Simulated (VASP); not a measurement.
Input:

```xyz
4
Lattice="3.7775 0.0000 0.0000 0.0000 3.7775 0.0000 0.0000 0.0000 3.7775" Properties=species:S:1:pos:R:3 pbc="T T T"
Cu     0.0000     1.8887     1.8887
Cu     1.8887     0.0000     1.8887
Cu     1.8887     1.8887     0.0000
Au     0.0000    -0.0250     0.0000
```

Calculation: PBE GGA, VASP's PBE PAW potentials (set 64) (plane waves; VASP). Run with 480 eV cut-off, 8×8×8 Γ-centred mesh, first-order Methfessel-Paxton smearing of 0.10 eV, potentials Cu Au.

**Question.** Give the force on each atom (eV/Å).

**Answer.** 
```
atom     Fx      Fy     Fz
----  -----  ------  -----
Cu1   0.000  -0.116  0.000
Cu2   0.000   0.011  0.000
Cu3   0.000  -0.116  0.000
Au4   0.000   0.221  0.000
```

**Question.** Give the stress tensor in GPa (positive for a compressed cell).

**Answer.** 
```
0.75  0.00  0.00
0.00  0.75  0.00
0.00  0.00  0.75
```
The pressure is its mean diagonal, 0.75 GPa.

The compound is Cu3Au in the L1_2 structure. This cell was strained or had an atom moved on purpose.
